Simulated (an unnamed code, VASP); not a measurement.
# H8C6F5 (amorphous poly(vinylidene fluoride) at 300 K) in two plane-wave programs, part 2 of 2

Aim: how closely do two programs agree when they are given the same cell, functional and k mesh? Of the first pair: The structure shown is the start of the unnamed-code relaxation below; VASP solves that cell, so the two are compared at the walk's first step.

VASP 6.6.1 and the unnamed code.

So far. Step 3 (VASP: single point, PBE with D4, start cell, pair 1): The run ends at a pressure of 6.59 GPa, with forces up to 4.2 eV/Å.

**4. Side by side**

Known differences besides the potentials themselves: fixed occupations in the unnamed code, narrow Gaussian smearing in VASP; the cutoff is 420 eV in the unnamed code and 520 eV in VASP (PREC = Accurate, projectors in real space). Total energies have different zeros and are not compared.

Forces on 9 of the 114 atoms, those with the largest forces and the largest differences (eV/Å; atoms numbered as in POSCAR):

```
atom         unnamed x, y, z            VASP x, y, z
  C5  -0.089, -1.234, -3.125   0.032, -1.045, -3.485
  C8    -0.559, 3.939, 0.520    -0.555, 3.918, 0.518
 C15  -2.504, -0.971, -2.438  -2.761, -1.079, -2.754
 C23  -0.885, -2.300, -1.014  -0.870, -2.744, -1.255
 C27   2.375, -1.615, -0.208   2.708, -1.918, -0.169
 C31    0.634, -1.138, 0.713    0.171, -1.161, 0.949
 C33    2.837, 2.146, -0.942    3.272, 2.322, -1.117
 F62     2.092, 0.428, 2.337     2.496, 0.409, 2.494
 F63   -1.707, -2.354, 1.805   -1.929, -2.782, 2.033
```

The forces differ by 151 meV/Å r.m.s., which is 13.7 % of the r.m.s. force of 1.103 eV/Å (both taken over all components).

**5. The unnamed code: relaxation, PBE with D4**

This run makes the geometry at which the two programs are then compared. The cell compared in this pair holds 1191.96 Å³, against 1093.22 Å³ for the pair before.

The structure compared here is the end of the unnamed-code relaxation.

This is the run of step 2 again, met here at its other cell.

**6. VASP: single point, PBE with D4, relaxed cell, pair 2**

The same cell, functional and mesh now go to VASP, with its own data sets.

Input file INCAR:

```
SYSTEM = H8C6F5
PREC = Accurate
ENCUT = 600
EDIFF = 1E-06
NELM = 120
ISMEAR = 0
SIGMA = 0.01
LREAL = Auto
ALGO = Normal
GGA = PE
IVDW = 13
NBANDS = 288
LORBIT = 11
LWAVE = .FALSE.
LCHARG = .FALSE.
ISIF = 2
LASPH = .TRUE.
GGA_COMPAT = .FALSE.
EFERMI = MIDGAP
NCORE = 4
```

Input file POSCAR:

```
H8C6F5
1.0
   11.4576600000      0.2023550000      0.2509010000
    0.2023550000     10.2992810000      0.2812100000
    0.2509010000      0.2812100000     10.1173130000
C F H
36 30 48
Direct
    0.6736600000      0.2528500000      0.2200600000
    0.6460700000      0.1672900000      0.1082600000
    0.5997500000      0.0354200000      0.1549500000
    0.5749100000      0.9519000000      0.0403500000
    0.5189700000      0.8210800000      0.0703700000
    0.5130700000      0.7410000000      0.9475100000
    0.4019000000      0.7562300000      0.8701900000
    0.4130400000      0.6975100000      0.7345500000
    0.4628900000      0.7844600000      0.6202500000
    0.5139200000      0.7176100000      0.4988000000
    0.6167000000      0.6209900000      0.5185500000
    0.6769100000      0.5768800000      0.3926900000
    0.6003400000      0.2026400000      0.7132300000
    0.6689900000      0.1366600000      0.6013400000
    0.7759600000      0.0573800000      0.6463600000
    0.8299500000      0.9716100000      0.5399600000
    0.9433500000      0.8949100000      0.5676500000
    0.0519500000      0.9642600000      0.6032700000
    0.1031600000      0.0636200000      0.5013800000
    0.2013400000      0.1368800000      0.5571900000
    0.2491700000      0.2531600000      0.4745400000
    0.1643100000      0.3693300000      0.4545200000
    0.2165000000      0.4999500000      0.4123900000
    0.2993000000      0.5078400000      0.2921800000
    0.3611000000      0.3645700000      0.9179300000
    0.3193600000      0.2344100000      0.9779100000
    0.1870700000      0.2269500000      0.9927300000
    0.1477700000      0.0948900000      0.0499400000
    0.0174700000      0.0690700000      0.0554800000
    0.9807800000      0.9399200000      0.1237300000
[... 78 atom lines left out ...]
    0.9617800000      0.7005600000      0.2359500000
    0.0135900000      0.5073800000      0.9503000000
    0.9687000000      0.6496900000      0.8575400000
    0.8217500000      0.3991700000      0.6855500000
    0.9025500000      0.5445400000      0.6616800000
    0.9700100000      0.3977000000      0.7308300000
```

Input file KPOINTS:

```
Automatic mesh
0
Gamma
1 1 1
0 0 0
```

Potentials, in the order of the species: C, F and H (PBE family, release 64).

On the command line:

```
mpirun -np 16 vasp_gam
```

Numbers of over 12 decimals in the logs are rounded to 6 here.

Output:

```text
[... set-up lines as in an earlier step ...]
 entering main loop
       N       E                     dE             d eps       ncg     rms          rms(c)
DAV:   1     0.361392793496E+04    0.36139E+04   -0.25055E+05   592   0.150E+03
DAV:   2    -0.327071217848E+03   -0.39410E+04   -0.37698E+04   704   0.353E+02
DAV:   3    -0.670533695571E+03   -0.34346E+03   -0.34078E+03   696   0.106E+02
DAV:   4    -0.677535237843E+03   -0.70015E+01   -0.69728E+01   712   0.167E+01
[...]
DAV:  17    -0.629380224850E+03    0.20220E-06   -0.60256E-05   704   0.219E-02    0.846E-03
DAV:  18    -0.629380223779E+03    0.10713E-05   -0.50643E-06   704   0.630E-03    0.557E-03
DAV:  19    -0.629380222941E+03    0.83787E-06   -0.13192E-06   472   0.443E-03
   1 F= -.63473060E+03 E0= -.63473060E+03  d E =0.000000E+00
```

Hardware: 16 MPI ranks of Intel Xeon 6975P-C (Granite Rapids), shared host.

From OUTCAR (step 6):

```text
  FREE ENERGIE OF THE ION-ELECTRON SYSTEM (eV)
  ---------------------------------------------------
  free  energy   TOTEN  =      -634.7306026948 eV

  energy  without entropy=     -634.7306026948  energy(sigma->0) =     -634.73060269
```

The run ends at a pressure of 0.34 GPa, with forces up to 0.40 eV/Å.

**7. Differences**

What differs besides the data sets and the points named for the pairs above, as far as they apply: the cutoff is 420 eV in the unnamed code and 600 eV in VASP (PREC = Accurate, projectors in real space). Total energies have different zeros and are not compared.

Compared:

```
              quantity  unnamed  VASP  difference
        pressure (GPa)    0.00   0.34       -0.34
gap on the k mesh (eV)   6.449  6.448       0.000
```

Forces on 7 of the 114 atoms, those with the largest forces and the largest differences (eV/Å; atoms numbered as in POSCAR):

```
atom        unnamed x, y, z            VASP x, y, z
  C5   0.012, -0.013, 0.006    0.137, 0.118, -0.349
  C7  0.001, -0.005, -0.004   0.334, -0.140, -0.139
  C9   0.005, -0.002, 0.001  -0.001, -0.390, -0.013
 C19   0.000, -0.002, 0.002    0.119, -0.045, 0.372
 C21   0.000, -0.004, 0.003   -0.366, -0.003, 0.131
 C29    0.003, 0.001, 0.002    0.280, -0.239, 0.144
 C35  0.002, -0.001, -0.002    0.336, 0.113, -0.164
```

The forces differ by 130 meV/Å r.m.s., where the r.m.s. force is 0.003 eV/Å in the unnamed code and 0.130 eV/Å in VASP: the atoms lie near their places of rest in the unnamed code, so a percentage would say little (all taken over all components). A gap on the mesh is an upper bound, since the band edges may lie between its points.

**8. What came out**

```json
{
  "r.m.s. force difference (single point, PBE with D4, start cell, pair 1)": "14 % of the r.m.s. force",
  "r.m.s. force difference (single point, PBE with D4, relaxed cell, pair 2)": "130 meV/Å"
}
```

The r.m.s. force difference is 130 meV/Å (single point, PBE with D4, relaxed cell, pair 2), beyond the 12 meV/Å picked in this series as the mark of a large difference. What causes the difference of the single point, PBE with D4, start cell, pair 1 pair stays open here. What causes the difference of the single point, PBE with D4, relaxed cell, pair 2 pair stays open here. How closely two codes agree says nothing of how well the functional describes the real material.

[Lines on the potential files, build, host, timing and source positions are cut from VASP's logs without a mark.]

[Logs are printed without paths, hosts, clocks, repeated set-up lines and the standing remarks that a program may print on its own settings, such as how far it seeks lower states.]

[Hosts, paths, dates, database ids (printed as entryN), source tags and the programs' standing remarks are cut or masked in the printed files.]

[VASP runs that did not converge can be left out without a line of their own.]
